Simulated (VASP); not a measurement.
## CsRe: relaxation of cell and atoms with PBEsol

Crystal: CsRe.

```
CELL_PARAMETERS angstrom
0.00000 3.42230 3.42230
3.42230 0.00000 3.42230
3.42230 3.42230 0.00000
ATOMIC_POSITIONS crystal
Cs 0.25000 0.25000 0.25000
Re 0.50000 0.50000 0.50000
```

The cell was built by a generator and needn't be a form met in nature.

```
Program                : VASP 6.6.1
Task                   : relaxation of cell and atoms
Functional             : PBEsol
Potentials or basis    : VASP PAW PBE potentials, release 64 (Cs_sv, Re)
Cutoff                 : 600 eV
k mesh                 : 7 × 7 × 7
Occupations            : fermi-dirac, width 0.05 eV
Spin                   : no spin polarisation
Target pressure        : 10 GPa
Further INCAR settings : ALGO = Fast; EDIFF = 1e-07; IBRION = 2; EDIFFG = -0.01; NSW = 40; ISIF = 3
Target pressure        : 10 GPa
```

```json
{
  "Relaxed volume": "25.75 Å³/atom",
  "Relaxed cell": "a = 4.176 Å, b = 4.176 Å, c = 4.176 Å, α = 60.00°, β = 60.00°, γ = 60.00°",
  "Space group after relaxing (to 0.05 Å)": "F-43m (No. 216)",
  "Energy change on relaxing (the enthalpy is what falls)": "-50.1 meV/atom",
  "Ionic steps": "7",
  "Pressure after relaxing": "10.0 GPa",
  "Band gap on the k mesh": "none (metal or under the smearing width)"
}
```

The path:
```csv
step,energy change (eV),largest force (eV/Å),pressure (GPa),volume (Å³)
1,0.0000,0.0000,-2.94,80.17
2,0.2002,0.0000,19.42,48.16
3,-0.1362,0.0000,8.70,52.12
4,-0.1058,0.0000,9.81,51.59
5,-0.0742,0.0000,10.93,51.10
6,-0.1398,0.0000,8.59,52.18
7,-0.1002,0.0000,10.01,51.50
```

Final structure:
```
CELL_PARAMETERS angstrom
0.00000 2.95296 2.95296
2.95296 0.00000 2.95296
2.95296 2.95296 0.00000
ATOMIC_POSITIONS crystal
Cs 0.25000 0.25000 0.25000
Re 0.50000 0.50000 0.50000
```

Levels at points of the mesh, in eV from the Fermi level:
```tsv
k point	band 5	band 6	band 7	band 8	band 9	band 10	band 11	band 12
(0.00, 0.00, 0.00)	-2.48	-1.85	-1.85	1.15	1.15	1.15	3.70	3.70
```

Run time: 4.4 min on 1 thread of Intel(R) Xeon(R) Platinum 8488C (Sapphire Rapids), on a shared host, peak memory 0.28 GiB.

Caveat: the cell is relaxed towards a set pressure, so the enthalpy falls and the energy may rise; the volume moved by over 15 % at a fixed basis, so the end points are rough; the PAW data sets were made with another functional, which shifts forces and pressure a little. The run has no spin-orbit coupling, so splittings on Cs, Re are missing.
